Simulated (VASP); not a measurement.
Level of theory: LDA (Ceperley-Alder, Perdew-Zunger), VASP's LDA PAW potentials (set 64) (plane waves; VASP).

VASP ran on this input.

### POSCAR
```
NbC
1
    0.0000000000     2.2355276592     2.2355276592
    2.2355276592     0.0000000000     2.2355276592
    2.2355276592     2.2355276592     0.0000000000
Nb C
1 1
Direct
  0.0000000000   0.0000000000   0.0000000000
  0.5000000000   0.5000000000   0.5000000000
```

**INCAR**
```
ALGO = Normal
EDIFF = 1E-7
ENCUT = 520
ISIF = 2
ISMEAR = 1
LASPH = T
LCHARG = F
LMAXMIX = 4
LREAL = F
LWAVE = F
NELM = 100
PREC = Accurate
SIGMA = 0.1
SYSTEM = NbC
```

KPOINTS:
```
Automatic mesh
0
Gamma
14 14 14
0 0 0
```

POTCAR, in this order: Nb_sv C (LDA.64 set). Program: vasp_std.

The run wrote:

OSZICAR:
```
       N       E                     dE             d eps       ncg     rms          rms(c)
DAV:   1     0.157219286949E+03    0.15722E+03   -0.91631E+03  2512   0.143E+03
DAV:   2    -0.159207392568E+02   -0.17314E+03   -0.16572E+03  2952   0.533E+02
DAV:   3    -0.258176236797E+02   -0.98969E+01   -0.94596E+01  3752   0.104E+02
DAV:   4    -0.263688513080E+02   -0.55123E+00   -0.54793E+00  3628   0.235E+01
DAV:   5    -0.264032330474E+02   -0.34382E-01   -0.34366E-01  4072   0.512E+00    0.131E+01
DAV:   6    -0.228101022371E+02    0.35931E+01   -0.19677E+01  4076   0.401E+01    0.398E+00
DAV:   7    -0.226423597397E+02    0.16774E+00   -0.86518E-01  3848   0.102E+01    0.240E+00
DAV:   8    -0.226280775250E+02    0.14282E-01   -0.12729E-01  3184   0.352E+00    0.659E-01
DAV:   9    -0.226252392205E+02    0.28383E-02   -0.23328E-02  3284   0.118E+00    0.292E-01
DAV:  10    -0.226254325237E+02   -0.19330E-03   -0.16183E-03  4188   0.475E-01    0.155E-01
DAV:  11    -0.226252875839E+02    0.14494E-03   -0.63025E-04  3028   0.186E-01    0.332E-02
DAV:  12    -0.226252898751E+02   -0.22913E-05   -0.42057E-05  3936   0.113E-01    0.138E-02
DAV:  13    -0.226252894773E+02    0.39784E-06   -0.40077E-06  4096   0.211E-02    0.760E-03
DAV:  14    -0.226252894302E+02    0.47111E-07   -0.15107E-07  2288   0.644E-03
   1 F= -.22625289E+02 E0= -.22625002E+02  d E =-.862918E-03
```

OUTCAR:
```
------------------------ aborting loop because EDIFF is reached ----------------------------------------
  FORCE on cell =-STRESS in cart. coord.  units (eV):
  Direction    XX          YY          ZZ          XY          YZ          ZX
  --------------------------------------------------------------------------------------
  Total       -1.2932590     -1.2932590     -1.2932590      0.0000000      0.0000000     -0.0000000
  in kB      -92.7312153    -92.7312153    -92.7312153      0.0000000      0.0000000     -0.0000000
  external PRESSURE =     -92.7312153 kB  Pullay stress =       0.0000000 kB
  volume of cell :       22.34
      direct lattice vectors                 reciprocal lattice vectors
     0.000000000  2.235527659  2.235527659    -0.223660843  0.223660843  0.223660843
     2.235527659  0.000000000  2.235527659     0.223660843 -0.223660843  0.223660843
     2.235527659  2.235527659  0.000000000     0.223660843  0.223660843 -0.223660843
  FREE ENERGIE OF THE ION-ELECTRON SYSTEM (eV)
  ---------------------------------------------------
  free  energy   TOTEN  =       -22.6252894302 eV

  energy  without entropy=      -22.6244265122  energy(sigma->0) =      -22.62500179
```
(Selected blocks of OUTCAR.)

The compound is NbC in the rock salt structure. This cell is one point of a volume scan, at 1.03 of the reference volume. The electron count is odd and the run is not spin-polarised, which forces a metal.
